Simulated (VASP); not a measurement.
Energy against volume of EuO (rock salt). Method: r2SCAN+rVV10, VASP's PBE PAW potentials (set 64) (plane waves; VASP). Settings: 520 eV cut-off, 9×9×9 Γ-centred mesh, Gaussian smearing of 0.050 eV, potentials Eu_2 O.

The 4f electrons are frozen in the core of the lanthanide potential, so 4f levels, which can set the real gap, and their magnetism are missing.

```json
[
 {"V (Å³/atom)": "14.422", "E (eV/atom)": "-19.91881"},
 {"V (Å³/atom)": "14.868", "E (eV/atom)": "-19.92537"},
 {"V (Å³/atom)": "15.314", "E (eV/atom)": "-19.92096"},
 {"V (Å³/atom)": "15.761", "E (eV/atom)": "-19.90716"}
]
```

Fit these four points and predict the energy of the run at 13.976 Å³/atom.

A cubic in V^(−2/3), the third-order Birch-Murnaghan form, passes through the four points with V0 = 14.90 Å³/atom and B0 = 130 GPa, and gives -19.8994 eV/atom there. The run gave -19.8994 eV/atom, +0.0 meV/atom from the fit; all five points give B0 = 130 GPa.

The compound is EuO in the rock salt structure. It was relaxed first, which changed the volume by -12 %.
